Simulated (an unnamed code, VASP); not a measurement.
# CoIBr (1T-CoBrI monolayer) in two plane-wave programs

One calculation is typed for both programs; each brings its own data sets. How far apart do they land? The structure shown is the end of the unnamed-code relaxation below.

Calculated with the unnamed code; plane waves, with VASP 6.6.1 beside it; PBE with D3(BJ).

## 1. The starting structure

The cell holds 3 atoms: 1 I, 1 Co and 1 Br. Cell: a = 3.712 Å, b = 3.712 Å, c = 36.363 Å, α = 90.0°, β = 90.0°, γ = 120.0°. Vacuum lies along c.

## 2. The unnamed code: relaxation, PBE with D3(BJ)

The unnamed code runs on its PAW soft_1 files.

This run makes the geometry at which the two programs are then compared.

The input, input.yaml:

```yaml
crystal:
  lattice:
    - [3.680201, 0.0, 0.0]
    - [-1.8401005, 3.187147557, 0.0]
    - [0.0, 0.0, 36.3626390714]
  atoms:
    - { symbol: I, position: [0.6666666667, 0.3333333333, 0.4633877087] }
    - { symbol: Co, position: [0.0, 0.0, 0.5049295303], spin: 3.0 }
    - { symbol: Br, position: [0.3333333333, 0.6666666667, 0.5366122913] }
  periodic: [true, true, false]
magnetization:
  spin_polarized: true
kpoints:
  mp_grid: { grid: [12, 12, 1] }
hamiltonian:
  xc: pbe
  dispersion: d3bj
  pseudopotentials: { kind: paw, paw: { folder: soft_1 } }
scf:
  occupations: { method: fermi_dirac, width: 0.05 }
  convergence: { dr2_threshold: 1.0e-09 }
relax:
  f_tol: 0.004
  max_steps: 90
  cell: {}
output:
  write_potential: true
  write_density: true
  volumetric_format: npy
```

Command:

```console
$ dft run input.yaml --threads 4 --pin off --max-ram 6144MiB --backend cpu --events-out ev --progress --plain --runs-dir out
```

Numbers of over 12 decimals in the logs are rounded to 6 here.

What it wrote:

```text
Warning: relax.cell: scf.convergence.dr2_threshold = 1e-9 eV is looser than the 1.87099573969e-10 eV advised for a relaxation that steers and ends on the stress (1e-10 eV for each atom of the cell: 3, times the square of relax.cell.stress_2d_tol = 0.05 N/m over 12.7 Å (the atoms' height at the walk's start and 5 Å past either face), 3.949e-2 GPa, over a crystal's default 0.05). What an SCF threshold leaves in a stress goes as its square root, and in the free energy as the threshold itself, and one threshold admits the most on a small cell: [figures from the program's tests cut] Set scf.convergence.dr2_threshold to 1.87099573969e-10 eV or tighter. [rest of the remark cut]
Engine: dft, aarch64-unknown-linux-gnu
Pseudopotentials: kind: paw
Pseudopotential: I, paw, valence charge 17, recommended cutoff 420 eV (normal), soft_1/I.paw
Pseudopotential: Co, paw, valence charge 17, recommended cutoff 420 eV (normal), soft_1/Co.paw
Pseudopotential: Br, paw, valence charge 7, recommended cutoff 420 eV (normal), soft_1/Br.paw
Functional definition: PBE
  parameter kappa = 0.804
  parameter beta = 0.066725
  exchange = pbe_x(kappa = kappa, mu = beta*pi^2/3)
  correlation = pbe_c(beta = beta)
Crystal: 3 atoms, lattice volume = 426.510 Å³
Basis set: ecut = 420 eV, 8305 PW (Γ), exchange–correlation on 50×50×500 points (8 copies of the dense FFT grid, shifted against one another)
Bands: 27, of which v1, the nominal top of the filled ones, is band 21 counted from 1 (20 counted from 0)
Symmetry: 6 space group operations
Space group: P3m1 (ITA 156), of the structure as read, at distance tolerance 7.5e-5 Å
Magnetic group: BNS 156.49 (UNI 1279), of the structure as read, at distance tolerance 7.5e-5 Å
k-points: 19 of 144 (time reversal used)
Non-local potential: I, projectors of the file, l = 0: 2, l = 1: 2, l = 2: 2, l = 3: 1
Non-local potential: Co, projectors of the file, l = 0: 3, l = 1: 2, l = 2: 3, l = 3: 1
Non-local potential: Br, projectors of the file, l = 0: 2, l = 1: 2, l = 2: 2
PAW form: soft (Blöchl's): semilocal exchange-correlation on the pseudo side does not see the compensation charge
PAW one-centre angular grid: I, 590 points (default); XC on 64 Gauss nodes
PAW one-centre angular grid: Co, 590 points (default); XC on 64 Gauss nodes
PAW one-centre angular grid: Br, 110 points (default); XC on 64 Gauss nodes
Initial density: superposition of atomic densities (neutral atoms: chi_scale 0, normalization atom)
Starting moments: Σ|m| = 3 μB on 1 of 3 sites
Initial wavefunctions: pseudopotential atomic-orbital guess
Functional: x = pbe(κ = 0.804, μ = 0.219515), c = pbe(β = 0.066725)
iter 1 solved again at ethr=1.28e-3 eV; its pass at ethr=3.10e-3 eV (dr2=5.24e-1 eV) is discarded
SCF iter   1: F=—  HF=-15421.642834 eV  |F-HF|=—  |Δ(HF+E_count)|=         —  Δρ=1.17e-2 (↑4.90e-3 ↓1.17e-2)  dr2=5.30e-1  dr2_m=1.50e-1  M=2.972 μB ∫|m|=2.978 μB  β_m=0.30  ethr=1.28e-3  ⟨swp⟩=1.5  Hψ=10710  notcnv=0
Mixer restart at iter 1: flushing history
preconditioner: auto → LDOS  [metal: Δε(μ)=0.037 eV  Ē_g=10.113 eV  σ=0.050 eV  W_gap=0.18  n_scr=20 (ndim 8)  ℏωp=8.6 eV  f_vac=0.813  D(μ)=5.61/eV (n_scr^D=16)]
spin=Collinear: LDOS preconditioning applied to the charge; magnetization (m = ρ↑ − ρ↓) channel mixes plain (no charge-response kernel on spin).
SCF iter   2: F=—  HF=-15422.137712 eV  |F-HF|=—  |Δ(HF+E_count)|=   4.95e-1  Δρ=9.06e-3 (↑3.74e-3 ↓9.06e-3)  dr2=1.83e-1  dr2_m=1.21e-1  M=2.918 μB ∫|m|=2.926 μB  β_m=0.65  ethr=1.28e-3  ⟨swp⟩=4.7  Hψ=2318  notcnv=0  defer=21
SCF iter   3: F=—  HF=-15423.141008 eV  |F-HF|=—  |Δ(HF+E_count)|=         —  Δρ=2.49e-2 (↑2.05e-2 ↓2.49e-2)  dr2=3.10e-1  dr2_m=1.98e0  M=1.574 μB ∫|m|=1.691 μB  β_m=0.65  ethr=4.47e-4  ⟨swp⟩=5.2  Hψ=2816  notcnv=0  defer=53
Mixer restart at iter 3: flushing history
SCF iter   4: F=—  HF=-15423.243493 eV  |F-HF|=—  |Δ(HF+E_count)|=   1.02e-1  Δρ=1.98e-2 (↑1.65e-2 ↓1.98e-2)  dr2=1.21e-1  dr2_m=1.27e0  M=1.072 μB ∫|m|=1.223 μB  β_m=0.37  ethr=4.47e-4  ⟨swp⟩=3.7  Hψ=2183  notcnv=0  defer=50
SCF iter   5: F=—  HF=-15423.282034 eV  |F-HF|=—  |Δ(HF+E_count)|=   3.85e-2  Δρ=2.47e-3 (↑1.23e-3 ↓2.47e-3)  dr2=5.13e-2  dr2_m=4.51e-3  M=1.000 μB ∫|m|=1.079 μB  β_m=0.56  ethr=2.96e-4  ⟨swp⟩=4.3  Hψ=2459  notcnv=0  defer=49
[...]
SCF iter   5: F=—  HF=-15423.376021 eV  |F-HF|=—  |Δ(HF+E_count)|=   9.76e-6  Δρ=6.84e-7 (↑6.84e-7 ↓5.46e-7)  dr2=3.25e-9  dr2_m=3.15e-11  M=1.002 μB ∫|m|=1.097 μB  β_m=0.54  ethr=1.31e-11  ⟨swp⟩=4.0  Hψ=2681  notcnv=0  defer=2
SCF iter   6: F=—  HF=-15423.376021 eV  |F-HF|=—  |Δ(HF+E_count)|=   3.24e-7  Δρ=4.04e-7 (↑4.04e-7 ↓2.83e-7)  dr2=1.17e-9  dr2_m=2.12e-11  M=1.002 μB ∫|m|=1.097 μB  β_m=0.28  ethr=7.94e-12  ⟨swp⟩=2.3  Hψ=1376  notcnv=0  defer=2
SCF iter   7: F=—  HF=-15423.376021 eV  |F-HF|=—  |Δ(HF+E_count)|=   3.12e-8  Δρ=9.00e-8 (↑9.00e-8 ↓5.13e-8)  dr2=7.48e-11  dr2_m=7.18e-12  M=1.002 μB ∫|m|=1.097 μB  β_m=0.44  ethr=2.85e-12  ⟨swp⟩=2.8  Hψ=1986  notcnv=0  defer=2
iter 8 met the thresholds in force, and the SCF goes on: an eigenvalue changes by 2.26 meV, over its tolerance of 0.05 meV (output.eigenvalues, Limitations)
SCF iter   8: F=-15423.376021 eV  HF=-15423.376021 eV  |F-HF|=9.37e-9  |Δ(HF+E_count)|=   3.90e-8  Δρ=5.10e-8 (↑2.97e-8 ↓5.10e-8)  dr2=7.86e-11  dr2_m=7.21e-13  M=1.002 μB ∫|m|=1.097 μB  β_m=0.46  ethr=1.00e-12  ⟨swp⟩=17.1  Hψ=7514  notcnv=0
iter 9 met the thresholds in force, and the SCF goes on: an eigenvalue changes by 1.33 meV, over its tolerance of 0.05 meV (output.eigenvalues, Limitations)
SCF iter   9: F=-15423.376021 eV  HF=-15423.376021 eV  |F-HF|=2.31e-8  |Δ(HF+E_count)|=   1.36e-8  Δρ=1.24e-8 (↑1.21e-8 ↓1.24e-8)  dr2=4.17e-12  dr2_m=6.08e-14  M=1.002 μB ∫|m|=1.097 μB  β_m=1.00  ethr=1.00e-12  ⟨swp⟩=8.7  Hψ=5519  notcnv=0
Mixer restart at iter 9: flushing history
iter 10 met the thresholds in force, and the SCF goes on: an eigenvalue changes by 0.07 meV, over its tolerance of 0.05 meV (output.eigenvalues, Limitations)
SCF iter  10: F=-15423.376021 eV  HF=-15423.376021 eV  |F-HF|=1.18e-10  |Δ(HF+E_count)|=   2.32e-8  Δρ=5.86e-8 (↑5.86e-8 ↓4.84e-8)  dr2=2.34e-10  dr2_m=1.63e-13  M=1.002 μB ∫|m|=1.097 μB  β_m=1.00  ethr=1.00e-12  ⟨swp⟩=9.4  Hψ=5924  notcnv=0  κ⁻¹=1.0e0(r=1)
SCF iter  11: F=-15423.376021 eV  HF=-15423.376021 eV  |F-HF|=7.28e-11  |Δ(HF+E_count)|=    0.00e0  Δρ=1.25e-8 (↑1.25e-8 ↓1.23e-8)  dr2=3.39e-12  dr2_m=2.19e-15  M=1.002 μB ∫|m|=1.097 μB  ethr=1.00e-12  ⟨swp⟩=7.3  Hψ=5285  notcnv=0
SCF 6 converged in 11 iterations: F = -15423.376021 eV  dr2 = 3.39e-12
relax step   6: F+E_penalty+E_count = -15423.37602136 eV  Δ(F+E_penalty+E_count) = -2.947e-4 eV  max|allowed force component| = 3.497e-4 eV/Å  Δτ_max = 0.0000 Å  P = -0.001 N/m  Ω = 433.858 Å³  fix = [c, alpha, beta]  reactions: c -0.000 N/m  stress off target by 1.01e-3 N/m on what of the cell is left free  SCF on the basis re-selected at this cell (its energy is not comparable with the rows above)  (11 SCF iters)
basis re-selected at this cell: Δ(F+E_penalty+E_count) = -2.947e-4 eV, ΔP = -0.003 N/m vs the last step (what re-selecting the basis moved, of the pressure what is left beyond the Pulay correction that the steps carried, after the strain that the cell walked since its last selection, with what the two solves' SCF thresholds leave and, on support functions, any second-order correction that the steps lacked; it is no m [...]
WARN: The output density's exchange-correlation potential varies sharply where the density is thin. Do not read a vacuum level from v_tot or v_xc, or from such a field of the output density. On a cell that repeats whose density bears no net charge and no dipole along the vacuum's axis use v_es (v_loc + v_h of the components); under efield.dipole_correction with no amplitude use v_es + v_field, which holds any externa [...]
SCF converged after 11 iterations
an eigenvalue changed by more than its tolerance at an iteration that met the thresholds in force, so the SCF went on 3 times, its first undamped step at iteration 9: the last check found none over its tolerance
Magnetization: 1.0015 μB (21.0008 up, 19.9992 down)
Absolute magnetization: 1.0955 μB (∫|ρ↑−ρ↓|, with the PAW one-centre terms)
Spin contamination: 0.0525 ħ² per cell (⟨S²⟩ above its minimum at these occupations)
Per-site moments (μB) at R_I (Å): [(-0.00820513, 1.072682), (0.936683, 1.042623), (0.026381, 1.042623)]
Free energy (F): -15423.376021 eV
Harris-Foulkes:  -15423.376021 eV  (|F-HF|=7.28e-11)
Internal energy: -15423.352144 eV  (E = F + TS)
E sigma→0 (E₀):  -15423.364083 eV
Entropy (-TS):   -0.023877 eV (-7.959 meV/atom)
Fermi energy:    -4.829302 eV
--- Per-component energies (eV) ---
  E_band       = -1301.738578
  E_kinetic    = 584.224934
  E_local      = -104983.970700  (includes V_loc(G=0)·N_el)
  E_nonlocal   = 609.089998
  E_hartree    = 51862.984034
  E_xc         = -395.309839
  E_vxc        = -336.405610  (∫ρ·V_xc dr)
  E_paw        = -8676.079479  (= ΣΔE_a)
  E_vpaw       = -900.643021  (= ΣTr[D̂ρ^β])
  E_aug_tail   = -0.002505  (compensation charges beyond the density's cutoff)
  E_ewald      = 45576.423228
  E_disp       = -0.711815  (pairwise vdW)
  E_smearing   = -0.023877  (= −TS)
  E_closure    = -0.000000  (closes the sum)
  Σ components = -15423.376021   (vs F -15423.376021, Δ=0.00e0)
--- Forces (eV/Å), atoms counted from 1 ---
  atom   1  I      0.00000000    -0.00000000     0.00034961
  atom   2  Co    -0.00000000    -0.00000000    -0.00002464
  atom   3  Br     0.00000000     0.00000000    -0.00032515
  max |Σ_I F_I| component: 1.78e-7 eV/Å
--- 2D stress c σ (N/m, compression-positive) ---
       -0.001007       0.000000       0.000000
        0.000000      -0.001007       0.000000
        0.000000       0.000000      -0.000000
  P = ½ c Tr σ = -0.0010 N/m
--- Band table (eV; the first three rows and the last of 38) ---
  k-point 0 ↑: bands = [... 17 lower, -6.2261, -6.2261, -5.8557, -4.2443, -4.2443, -1.4182, -0.5617, -0.1174, ... 2 higher]
  k-point 1 ↑: bands = [... 17 lower, -6.1595, -5.9841, -5.7219, -4.5432, -4.3183, -1.2142, -0.3929, 0.0356, ... 2 higher]
  k-point 2 ↑: bands = [... 17 lower, -6.1818, -5.7822, -5.6114, -5.0408, -4.4693, -0.7822, -0.0408, 0.2980, ... 2 higher]
  k-point 18 ↓: bands = [... 17 lower, -5.5387, -5.2805, -5.1901, -4.0291, -3.6485, -0.1702, 1.1522, 2.1825, ... 2 higher]
  the weakly bound empty levels are not read free of the cell's end (no_gap_told)
--- Relaxed structure (5 steps of the walk, 5 accepted, 1 SCFs on fresh bases) ---
  F+E_penalty+E_count = -15423.37602136 eV   max|allowed force component| = 3.497e-4 eV/Å   (the final SCF, on the basis selected at the relaxed cell)
  cell:  # Å, volume = 433.8581 Å³
    - [3.711768, 1.168218795233225e-18, 0]
    - [-1.855884, 3.214486, 0]
    - [0, 0, 36.3626390714]
  atoms:
    - { symbol: I, position: [0.666667, 0.333333, 0.462351] }
    - { symbol: Co, position: [-2.269350133429403e-18, 0, 0.502861] }
    - { symbol: Br, position: [0.333333, 0.666667, 0.539718] }
```

Run time: 98 s. Hardware: 4 threads of Arm Neoverse V1, shared host; peak memory 0.94 GiB.

(Continued in part 2 of 2.)

[Lines on the potential files, build, host, timing and source positions are cut from VASP's logs without a mark.]

[Logs are printed without paths, hosts, clocks, repeated set-up lines and the standing remarks that a program may print on its own settings, such as how far it seeks lower states.]

[Hosts, paths, dates, database ids (printed as entryN), source tags and the programs' standing remarks are cut or masked in the printed files.]

[VASP runs that did not converge can be left out without a line of their own.]
